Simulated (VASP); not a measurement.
# VASP on Li2Nb: levels and jobs varied, part 4 of 5

Aim: see what Li2Nb gives as the level of theory, the job and the settings change. The cell is generated by rule, not measured, and may not be a known phase.

VASP 6.6.1, plane waves and PAW; the level of theory is named at each step.

Still holding for the runs below: The k-mesh is coarse for a metal.

So far, pressure (GPa): step 2 (rough relaxation of the start cell) 0.200; step 3 (second relaxation) 0.221; step 4 (reference run) -0.743.

## (5) Total energy, forces and stress (MS2, through ASE)

This step: MS2, spin-polarised from a ferromagnetic start; plane waves and PAW (Li_sv, Nb_pv); invented cell (VASP 6.6.1).

A single point gives energy, forces and stress at these settings.

Contents of run.py:

```python
import numpy as np
from ase.calculators.vasp import Vasp
from ase.io import read
from ase.dft.bandgap import bandgap

atoms = read('Li2Nb.xyz')

calc = Vasp(
    pp='PBE',
    prec='Accurate',
    encut=650,
    ediff=1e-06,
    nelm=100,
    ismear=0,
    sigma=0.05,
    lreal=False,
    algo='Normal',
    metagga='MS2',
    lasph=True,
    nbands=16,
    ispin=2,
    lmaxmix=4,
    lorbit=11,
    lwave=False,
    lcharg=False,
    isif=2,
    pp_version='64',
    setups={'Li': '_sv', 'Nb': '_pv'},
    kpts=(5, 5, 9),
    gamma=True,
    txt='vasp.out',
    magmom=[-0.3, -0.47, 0.0],
)
atoms.calc = calc

print("energy (eV):", round(atoms.get_potential_energy(), 6))
print("Fermi level (eV):", round(calc.get_fermi_level(), 4))
print("forces (eV/A):")
print(np.round(atoms.get_forces(), 4))
print("stress (GPa, Voigt, tension positive):", np.round(atoms.get_stress() * 160.21766, 3))
print("magnetic moment (muB):", round(atoms.get_magnetic_moment(), 3))
gap, p1, p2 = bandgap(calc, direct=False)
print("gap on the mesh (eV):", round(gap, 4))
```

Contents of Li2Nb.xyz:

```xyz
3
Lattice="5.0842319561 -0.0000000014 0.0000000000 -2.5421159853 4.4030740339 0.0000000000 0.0000000000 0.0000000000 2.4174104270" Properties=species:S:1:pos:R:3 pbc="T T T"
Li    -0.0000000303      2.9353827035      1.2087052135
Li     2.5421160011      1.4676913290      1.2087052135
Nb     0.0000000000      0.0000000000      1.2087052135
```

Potentials, in the order of the species: Li_sv and Nb_pv (PBE family, release 64).

Run with:

```bash
export ASE_VASP_COMMAND="mpirun -np 1 vasp_std"
python run.py
```

The program printed:

```text
energy (eV): -13.049427
Fermi level (eV): 2.2107
forces (eV/A):
[[-0.  0.  0.]
 [ 0. -0.  0.]
 [-0. -0.  0.]]
stress (GPa, Voigt, tension positive): [ 0.57   0.57   1.506 -0.     0.    -0.   ]
magnetic moment (muB): -0.266
gap on the mesh (eV): 0.0
```

It took 5 min on 1 MPI rank of AMD EPYC 7R43, shared host; peak memory 0.21 GiB.

ASE turned this into the INCAR:

```
ENCUT = 650.000000
SIGMA = 0.050000
EDIFF = 1.00e-06
ALGO = Normal
METAGGA = MS2
PREC = Accurate
ISIF = 2
ISMEAR = 0
ISPIN = 2
LMAXMIX = 4
LORBIT = 11
NBANDS = 16
NELM = 100
MAGMOM = 1*-0.3000 1*-0.4700 1*0.0000
LASPH = .TRUE.
LCHARG = .FALSE.
LWAVE = .FALSE.
LREAL = .FALSE.
```

The KPOINTS that ASE wrote:

```
KPOINTS created by Atomic Simulation Environment
0
Gamma
5 5 9
0 0 0
```

VASP's own log, vasp.out:

```text
[banner, memory and clock lines left out]
running    1 mpi-ranks, on    1 nodes
 distrk:  each k-point on    1 cores,    1 groups
 distr:  one band on    1 cores,    1 groups

 POSCAR found type information on POSCAR LiNb
 POSCAR found :  2 types and       3 ions
|                                                                             |
|               ----> ADVICE to this user running VASP <----                  |
|                                                                             |
|     You enforced a specific xc type in the INCAR file but a different       |
|     [... a line on the potential file left out ...]
|     I HOPE YOU KNOW WHAT YOU ARE DOING!                                     |
|                                                                             |

 LDA part: xc-table for (None), standard interpolation
 POSCAR, INCAR and KPOINTS ok, starting setup
 FFT: planning ... GRIDC
 FFT: planning ... GRID_SOFT
 FFT: planning ... GRID
 WAVECAR not read
 entering main loop
       N       E                     dE             d eps       ncg     rms          rms(c)
DAV:   1     0.105487910104E+03    0.10549E+03   -0.82504E+03  1600   0.116E+03
DAV:   2    -0.128954998299E+02   -0.11838E+03   -0.11135E+03  1768   0.355E+02
DAV:   3    -0.244909588458E+02   -0.11595E+02   -0.11164E+02  2952   0.638E+01
DAV:   4    -0.251143968926E+02   -0.62344E+00   -0.61780E+00  1976   0.162E+01
DAV:   5    -0.251758145120E+02   -0.61418E-01   -0.61382E-01  2760   0.459E+00    0.443E+01
DAV:   6    -0.130087465930E+02    0.12167E+02   -0.14367E+01  2472   0.461E+01    0.378E+00
DAV:   7    -0.130523719599E+02   -0.43625E-01   -0.35691E-01  2248   0.543E+00    0.184E+00
DAV:   8    -0.130543639839E+02   -0.19920E-02   -0.19652E-02  2088   0.125E+00    0.865E-01
DAV:   9    -0.130511795552E+02    0.31844E-02   -0.70590E-03  2176   0.860E-01    0.281E-01
DAV:  10    -0.130518909298E+02   -0.71137E-03   -0.84459E-04  2064   0.275E-01    0.161E-01
DAV:  11    -0.130519738653E+02   -0.82935E-04   -0.18215E-04  2200   0.105E-01    0.110E-01
DAV:  12    -0.130519941357E+02   -0.20270E-04   -0.89905E-05  2008   0.671E-02    0.273E-02
DAV:  13    -0.130519947368E+02   -0.60112E-06   -0.16831E-05  2120   0.347E-02    0.610E-03
DAV:  14    -0.130519958975E+02   -0.11607E-05   -0.37237E-06  2096   0.172E-02    0.468E-03
DAV:  15    -0.130519961694E+02   -0.27195E-06   -0.67575E-07  1384   0.778E-03
   1 F= -.13051996E+02 E0= -.13049427E+02  d E =-.513786E-02  mag=    -0.2663
```

Parts of OUTCAR (step 5):

```text
   k-points           NKPTS =     25   k-points in BZ     NKDIM =     25   number of bands    NBANDS=     16

   NELECT =      17.0000    total number of electrons

 E-fermi :   2.2107

 spin component 1
 k-point     1 :       0.0000    0.0000    0.0000
  band No.  band energies     occupation
    ...
      5     -27.9935      1.00000
      6      -2.3044      1.00000
      7      -0.9496      1.00000
      8       0.3953      1.00000
      9       0.3954      1.00000
     10       4.5323      0.00000
     11       4.5324      0.00000
     12       7.1492      0.00000
     13       7.1492      0.00000
     14       7.4857      0.00000
    ...

 k-point     2 :       0.2000    0.0000    0.0000
  band No.  band energies     occupation
    ...
      5     -27.9935      1.00000
      6      -2.0500      1.00000
      7      -0.9320      1.00000
      8       0.3516      1.00000
      9       0.6462      1.00000
     10       3.2181      0.00000
     11       3.7671      0.00000
     12       7.1398      0.00000
     13       7.1473      0.00000
     14       7.7078      0.00000
    ...

  Total       -0.1925194     -0.1925194     -0.5088114      0.0000000      0.0000000     -0.0000000
  in kB       -5.6997191     -5.6997191    -15.0638408      0.0000000      0.0000000     -0.0000000
  external PRESSURE =      -8.8210930 kB  Pullay stress =       0.0000000 kB

 POSITION                                       TOTAL-FORCE (eV/Angst)
 -----------------------------------------------------------------------------------
     -0.00000      2.93538      1.20871        -0.000000      0.000000      0.000000
      2.54212      1.46769      1.20871         0.000000     -0.000000      0.000000
      0.00000      0.00000      1.20871        -0.000000     -0.000000      0.000000
 -----------------------------------------------------------------------------------
    total drift:                                0.000000     -0.000000     -0.000000

  FREE ENERGIE OF THE ION-ELECTRON SYSTEM (eV)
  ---------------------------------------------------
  free  energy   TOTEN  =       -13.0519961694 eV

  energy  without entropy=      -13.0468583097  energy(sigma->0) =      -13.04942724

 magnetization (x)
# of ion       s       p       d       tot
------------------------------------------
    1       -0.000  -0.001   0.000  -0.001
    2       -0.000  -0.001   0.000  -0.001
    3       -0.008  -0.010  -0.174  -0.192
--------------------------------------------------
tot         -0.009  -0.012  -0.174  -0.194

[... 5 parts as in an earlier step ...]

[... 16 further parts left out ...]
```

The PAW data sets were made with PBE, which is usual practice but a small mismatch for other functionals.

Numbers from this step:

```
SCF cycles                                        : 15
electrons                                         : 17
bands                                             : 16
symmetry operations                               : 12
free energy (TOTEN)                               : -13.05 eV
energy at zero smearing                           : -13.05 eV
Fermi energy                                      : 2.211 eV
pressure                                          : -0.8821 GPa
moment of the cell, from the last line of the log : -0.2663 μB
```

Spin moment in the PAW sphere by atom:

| atom | spin moment in the PAW sphere (μB) |
| --- | --- |
| Li1 | -0.001 |
| Li2 | -0.001 |
| Nb3 | -0.192 |

At these settings, which differ from those of the relaxation, the cell is under a tension of 0.9 GPa.

## (6) A single point (PBE + D3(BJ), cell strained), changed input

This step: PBE with D3(BJ), spin-polarised from a ferromagnetic start; plane waves and PAW (Li_sv, Nb_sv); invented cell (VASP 6.6.1).

A single point gives energy, forces and stress at these settings. A dispersion term adds the long-range attraction that semilocal functionals lack. D3 with Becke-Johnson damping keeps a finite attraction at short range. Some settings are moved from the usual, to see what they do.

Contents of INCAR:

```
SYSTEM = Li2Nb
PREC = Accurate
ENCUT = 650
EDIFF = 1E-06
NELM = 100
ISMEAR = 0
SIGMA = 0.05
LREAL = .FALSE.
ALGO = Normal
GGA = PE
IVDW = 12
NBANDS = 21
ISPIN = 2
MAGMOM = 0.5 0.5 0
LMAXMIX = 4
LORBIT = 11
LWAVE = .FALSE.
LCHARG = .FALSE.
ISIF = 2
KSPACING = 0.2
```

Contents of POSCAR:

```
Li2Nb
1.0
    5.0357350000     -0.0584870000      0.0913770000
   -2.5685180000      4.3986960000      0.0588850000
    0.0434470000      0.0574140000      2.4619900000
Li Nb
2 1
Direct
    0.3333333300      0.6666666700      0.5000000000
    0.6666666700      0.3333333300      0.5000000000
    0.0000000000      0.0000000000      0.5000000000
```

Potentials, in the order of the species: Li_sv and Nb_sv (PBE family, release 54).

Run with:

```bash
mpirun -np 1 vasp_std
```

The program printed:

```text
[banner, memory and clock lines left out]
running    1 mpi-ranks, on    1 nodes
 distrk:  each k-point on    1 cores,    1 groups
 distr:  one band on    1 cores,    1 groups

 POSCAR found type information on POSCAR LiNb
 POSCAR found :  2 types and       3 ions
 LDA part: xc-table for (Slater+PW92), standard interpolation
 INCAR ok, starting setup
 POSCAR ok, starting setup
 FFT: planning ... GRIDC
 FFT: planning ... GRID_SOFT
 FFT: planning ... GRID
 WAVECAR not read
 entering main loop
       N       E                     dE             d eps       ncg     rms          rms(c)
DAV:   1     0.179104314569E+03    0.17910E+03   -0.10268E+04 35112   0.108E+03
DAV:   2     0.691093295065E+01   -0.17219E+03   -0.16410E+03 39313   0.344E+02
DAV:   3    -0.114667301878E+02   -0.18378E+02   -0.17918E+02 64329   0.714E+01
DAV:   4    -0.123510702293E+02   -0.88434E+00   -0.86713E+00 49607   0.178E+01
DAV:   5    -0.123967878937E+02   -0.45718E-01   -0.45687E-01 57306   0.376E+00    0.905E+00
DAV:   6    -0.120327145888E+02    0.36407E+00   -0.26252E+00 58445   0.933E+00    0.345E+00
DAV:   7    -0.121006534248E+02   -0.67939E-01   -0.20369E-01 45429   0.291E+00    0.145E+00
DAV:   8    -0.121038839020E+02   -0.32305E-02   -0.38083E-02 47102   0.155E+00    0.723E-01
DAV:   9    -0.121085465991E+02   -0.46627E-02   -0.96247E-03 53183   0.765E-01    0.277E-01
DAV:  10    -0.121090839885E+02   -0.53739E-03   -0.30555E-03 48990   0.380E-01    0.113E-01
DAV:  11    -0.121093205645E+02   -0.23658E-03   -0.46919E-04 43984   0.167E-01    0.335E-02
DAV:  12    -0.121093082263E+02    0.12338E-04   -0.88397E-05 48217   0.674E-02    0.140E-02
DAV:  13    -0.121093180192E+02   -0.97929E-05   -0.17432E-05 41599   0.329E-02    0.418E-03
DAV:  14    -0.121093185203E+02   -0.50116E-06   -0.23046E-06 46026   0.105E-02
   1 F= -.13095305E+02 E0= -.13094000E+02  d E =-.261098E-02  mag=    -0.0002
```

Wall time 23 min (1 MPI rank); peak memory 0.89 GiB.

Parts of OUTCAR (step 6):

```text
   k-points           NKPTS =    418   k-points in BZ     NKDIM =    418   number of bands    NBANDS=     21

   ENCUT  =  650.0 eV  47.77 Ry    6.91 a.u.  10.47 10.59  5.12*2*pi/ulx,y,z

   NELECT =      19.0000    total number of electrons

 E-fermi :   4.2547

 spin component 1
 k-point     1 :       0.0000    0.0000    0.0000
  band No.  band energies     occupation
    ...
      6     -25.2363      1.00000
      7      -0.1851      1.00000
      8       1.4321      1.00000
      9       2.4763      1.00000
     10       2.5349      1.00000
     11       6.6731      0.00000
     12       6.8160      0.00000
     13       8.8790      0.00000
     14       8.8934      0.00000
     15       9.6045      0.00000
    ...

 k-point     2 :       0.1250   -0.0000    0.0000
  band No.  band energies     occupation
    ...
      6     -25.2363      1.00000
      7      -0.0786      1.00000
      8       1.4371      1.00000
      9       2.5142      1.00000
     10       2.5823      1.00000
     11       6.1424      0.00000
     12       6.3377      0.00000
     13       8.8750      0.00000
     14       8.8923      0.00000
     15       9.6646      0.00000
    ...

 Edisp (eV)   -0.98599

  Total      -0.76084    -0.83962    -2.47962     0.16855     0.23478     0.17569
  in kB     -22.52552   -24.85759   -73.41137     4.99017     6.95085     5.20154
  external pressure =      -40.26 kB  Pullay stress =        0.00 kB

 POSITION                                       TOTAL-FORCE (eV/Angst)
 -----------------------------------------------------------------------------------
     -0.01204      2.94168      1.30071        -0.047351     -0.002720     -0.000631
      2.52271      1.45595      1.31154         0.047351      0.002720      0.000631
      0.02172      0.02871      1.23100        -0.000000      0.000000      0.000000
 -----------------------------------------------------------------------------------
    total drift:                                0.000000      0.000000     -0.000000

  FREE ENERGIE OF THE ION-ELECTRON SYSTEM (eV)
  ---------------------------------------------------
  free  energy   TOTEN  =       -13.0953053717 eV

  energy  without entropy=      -13.0926943910  energy(sigma->0) =      -13.09399988

 magnetization (x)
# of ion       s       p       d       tot
------------------------------------------
    1       -0.000  -0.000   0.000  -0.000
    2       -0.000  -0.000   0.000  -0.000
    3       -0.000  -0.000   0.000   0.000
--------------------------------------------------
tot         -0.000  -0.000   0.000  -0.000

[... 2 parts as in an earlier step ...]

[... 18 further parts left out ...]
```

Dispersion corrections of this kind ignore metallic screening and tend to overbind metals.

Numbers from this step:

```yaml
scf_cycles: 14
electrons: 19
bands: 21
irreducible_k_points: 418
symmetry_operations: 2
free_energy_toten: -13.10 eV
energy_at_zero_smearing: -13.09 eV
fermi_energy: 4.255 eV
pressure: -4.026 GPa
```

The spin moment in the PAW sphere vanishes on all atoms.

The pressure is -4.03 GPa and the largest force 0.047 eV/Å, so the cell is not at a minimum at these settings.

## (7) Total energy, forces and stress (PBE + SOC, atoms displaced)

This step: PBE, spin-orbit coupling; plane waves and PAW (Li_sv, Nb_sv); invented cell (VASP 6.6.1).

A single point gives energy, forces and stress at these settings. Spin-orbit coupling needs spinors and the noncollinear program, where each band holds one electron.

Contents of INCAR:

```
SYSTEM = Li2Nb
PREC = Accurate
ENCUT = 650
EDIFF = 1E-06
NELM = 100
ISMEAR = 2
SIGMA = 0.2
LREAL = .FALSE.
ALGO = Normal
GGA = PE
LNONCOLLINEAR = .TRUE.
MAGMOM = 0 0 0 0 0 0 0 0 0
NBANDS = 30
GGA_COMPAT = .FALSE.
LASPH = .TRUE.
LSORBIT = .TRUE.
LMAXMIX = 4
LORBIT = 11
LWAVE = .FALSE.
LCHARG = .FALSE.
ISIF = 2
```

Contents of POSCAR:

```
Li2Nb
1.0
    5.0842319561     -0.0000000014      0.0000000000
   -2.5421159853      4.4030740339      0.0000000000
    0.0000000000      0.0000000000      2.4174104270
Li Nb
2 1
Direct
    0.3000770000      0.6447670000      0.4866290000
    0.7055670000      0.3581850000      0.5138310000
   -0.0175360000      0.0092780000      0.5765310000
```

Contents of KPOINTS:

```
Automatic mesh
0
Gamma
4 4 7
0 0 0
```

The projector-augmented-wave data sets are Li_sv and Nb_sv (PBE family, release 64).

Run with:

```bash
mpirun -np 1 vasp_ncl
```

The program printed:

```text
[... set-up lines as in an earlier step ...]
 entering main loop
       N       E                     dE             d eps       ncg     rms          rms(c)
DAV:   1     0.211726242284E+03    0.21173E+03   -0.10265E+04  6720   0.153E+03
DAV:   2     0.128433518914E+02   -0.19888E+03   -0.19110E+03  7320   0.515E+02
DAV:   3    -0.987191876928E+01   -0.22715E+02   -0.21971E+02 12684   0.113E+02
DAV:   4    -0.125469970474E+02   -0.26751E+01   -0.26150E+01 10432   0.409E+01
DAV:   5    -0.128371411522E+02   -0.29014E+00   -0.28924E+00 12004   0.122E+01    0.676E+00
DAV:   6    -0.122371277543E+02    0.60001E+00   -0.20241E+00 10296   0.117E+01    0.206E+00
DAV:   7    -0.121895385490E+02    0.47589E-01   -0.20930E-01 10076   0.330E+00    0.141E+00
DAV:   8    -0.121788838928E+02    0.10655E-01   -0.61633E-02 11584   0.228E+00    0.462E-01
DAV:   9    -0.121799141271E+02   -0.10302E-02   -0.65067E-03 10346   0.687E-01    0.304E-01
DAV:  10    -0.121801323212E+02   -0.21819E-03   -0.75332E-04 11628   0.280E-01    0.903E-02
DAV:  11    -0.121801676107E+02   -0.35289E-04   -0.13368E-04 10442   0.131E-01    0.299E-02
DAV:  12    -0.121801655579E+02    0.20528E-05   -0.20135E-05 10568   0.367E-02    0.113E-02
DAV:  13    -0.121801647849E+02    0.77302E-06   -0.37643E-06  9264   0.217E-02
   1 F= -.12180165E+02 E0= -.12178813E+02  d E =-.540786E-02  mag=     0.0000     0.0000    -0.0000
```

Elapsed: 10 min, on 1 MPI rank; peak memory 0.52 GiB.

[end of part 4 of 5]

[Lines on the potential files, build, host, timing and source positions are cut from VASP's logs without a mark.]

[Logs are printed without paths, hosts, clocks, repeated set-up lines and the standing remarks that a program may print on its own settings, such as how far it seeks lower states.]

[Hosts, paths, dates, database ids (printed as entryN), source tags and the programs' standing remarks are cut or masked in the printed files.]

[A measured line is paired with the nearest computed mode of its activity, which favours agreement.]

[In band tables of VASP the shares of atoms and orbitals are scaled to a sum of 1 inside the atoms' spheres.]
